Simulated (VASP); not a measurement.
Output of a VASP run:

File OSZICAR:
```
       N       E                     dE             d eps       ncg     rms          rms(c)
DAV:   1     0.719180645386E+02    0.71918E+02   -0.56232E+03   646   0.105E+03
DAV:   2    -0.434320882715E+01   -0.76261E+02   -0.72139E+02   961   0.296E+02
DAV:   3    -0.108189520502E+02   -0.64757E+01   -0.63366E+01  1049   0.645E+01
DAV:   4    -0.109147999693E+02   -0.95848E-01   -0.95703E-01  1020   0.707E+00
DAV:   5    -0.109164481340E+02   -0.16482E-02   -0.16474E-02   991   0.875E-01    0.137E+01
DAV:   6    -0.106192273493E+02    0.29722E+00   -0.89706E-01  1036   0.565E+00    0.960E+00
DAV:   7    -0.106342534781E+02   -0.15026E-01   -0.17257E-01  1089   0.278E+00    0.313E+00
DAV:   8    -0.106369373066E+02   -0.26838E-02   -0.23608E-02  1006   0.106E+00    0.117E-01
DAV:   9    -0.106373125328E+02   -0.37523E-03   -0.75098E-04   818   0.235E-01    0.119E-01
DAV:  10    -0.106376388465E+02   -0.32631E-03   -0.49185E-04   853   0.168E-01    0.704E-02
DAV:  11    -0.106376280027E+02    0.10844E-04   -0.75942E-05  1049   0.569E-02    0.216E-02
DAV:  12    -0.106376289059E+02   -0.90317E-06   -0.31024E-06   797   0.152E-02    0.106E-02
DAV:  13    -0.106376288947E+02    0.11207E-07   -0.80331E-07  1108   0.755E-03
   1 F= -.10004528E+02 E0= -.10004528E+02  d E =-.100045E+02
       N       E                     dE             d eps       ncg     rms          rms(c)
DAV:   1    -0.107237942375E+02   -0.86165E-01   -0.21721E+00   886   0.146E+01    0.287E+00
DAV:   2    -0.106401761232E+02    0.83618E-01   -0.14196E-01   941   0.239E+00    0.114E+00
DAV:   3    -0.106195120953E+02    0.20664E-01   -0.42404E-02   987   0.172E+00    0.628E-01
DAV:   4    -0.106178040589E+02    0.17080E-02   -0.25299E-03  1045   0.646E-01    0.423E-01
DAV:   5    -0.106174487546E+02    0.35530E-03   -0.14437E-03  1023   0.442E-01    0.115E-01
DAV:   6    -0.106174369347E+02    0.11820E-04   -0.12259E-04  1007   0.764E-02    0.119E-02
DAV:   7    -0.106174376422E+02   -0.70751E-06   -0.25746E-06  1030   0.146E-02    0.592E-03
DAV:   8    -0.106174374386E+02    0.20366E-06   -0.11194E-07   560   0.274E-03    0.248E-03
DAV:   9    -0.106174375273E+02   -0.88707E-07   -0.20625E-08   481   0.184E-03
   2 F= -.10012911E+02 E0= -.10012911E+02  d E =-.838239E-02
       N       E                     dE             d eps       ncg     rms          rms(c)
DAV:   1    -0.106373269733E+02   -0.19890E-01   -0.19294E-01   913   0.431E+00    0.829E-01
DAV:   2    -0.106299184760E+02    0.74085E-02   -0.12676E-02   941   0.718E-01    0.348E-01
DAV:   3    -0.106280588579E+02    0.18596E-02   -0.37818E-03   966   0.515E-01    0.169E-01
DAV:   4    -0.106278943251E+02    0.16453E-03   -0.23740E-04  1040   0.197E-01    0.116E-01
DAV:   5    -0.106278600537E+02    0.34271E-04   -0.11242E-04  1020   0.123E-01    0.335E-02
DAV:   6    -0.106278563956E+02    0.36581E-05   -0.10453E-05  1032   0.225E-02    0.298E-03
DAV:   7    -0.106278560997E+02    0.29593E-06   -0.16331E-07   677   0.438E-03    0.159E-03
DAV:   8    -0.106278561729E+02   -0.73208E-07   -0.26937E-08   466   0.211E-03
   3 F= -.10014890E+02 E0= -.10014890E+02  d E =-.103621E-01
```

**OUTCAR**
```
------------------------ aborting loop because EDIFF is reached ----------------------------------------
  FORCE on cell =-STRESS in cart. coord.  units (eV):
  Direction    XX          YY          ZZ          XY          YZ          ZX
  --------------------------------------------------------------------------------------
  Total        0.6132494      0.6132494      0.6132494     -0.0000000      0.0000000      0.0000000
  in kB       20.0092583     20.0092583     20.0092583     -0.0000000      0.0000000      0.0000000
  external PRESSURE =       0.0092583 kB  Pullay stress =      20.0000000 kB
  volume of cell :       49.10
      direct lattice vectors                 reciprocal lattice vectors
    -0.000000000  2.906445959  2.906445959    -0.172031411  0.172031411  0.172031411
     2.906445959  0.000000000  2.906445959     0.172031411 -0.172031411  0.172031411
     2.906445959  2.906445959  0.000000000     0.172031411  0.172031411 -0.172031411
  FREE ENERGIE OF THE ION-ELECTRON SYSTEM (eV)
  ---------------------------------------------------
  free  energy   TOTEN  =       -10.6278561729 eV

  energy  without entropy=      -10.6278561729  energy(sigma->0) =      -10.62785617
  enthalpy is  TOTEN    =       -10.0148904831 eV   P V=        0.6129656898

 reached required accuracy - stopping structural energy minimisation
```
(Selected blocks of OUTCAR.)

File POSCAR:
```
EuS
1
    0.0000000000     2.9379275562     2.9379275562
    2.9379275562     0.0000000000     2.9379275562
    2.9379275562     2.9379275562     0.0000000000
Eu S
1 1
Direct
  0.0000000000   0.0000000000   0.0000000000
  0.5000000000   0.5000000000   0.5000000000
```

**Question.** Write an INCAR and KPOINTS that could have produced this output.

**Answer.** This is not unique; one that fits is the input of the run itself, PBE GGA, plane waves, VASP's PBE PAW potentials (set 64).

KPOINTS:
```
Automatic mesh
0
Gamma
8 8 8
0 0 0
```

INCAR:
```
ALGO=Normal
EDIFF=1E-7
EDIFFG=-0.01
ENCUT=480
GGA=PE
IBRION=2
ISIF=3
ISMEAR=0
LASPH=.TRUE.
LCHARG=.FALSE.
LMAXMIX=6
LREAL=.FALSE.
LWAVE=.FALSE.
NELM=100
NSW=40
PREC=Accurate
PSTRESS=20
SIGMA=0.05
SYSTEM=EuS
```

POTCAR, in this order: Eu_2 S (PBE.64 set). Program: vasp_std.

The 4f electrons are frozen in the core of the lanthanide potential, so 4f levels, which can set the real gap, and their magnetism are missing. Energy and stress use the plane-wave basis of the starting cell.

The compound is EuS in the rock salt structure. This run relaxes it under an external pressure of 2 GPa. Symmetry was kept, so distortions that lower it aren't found.
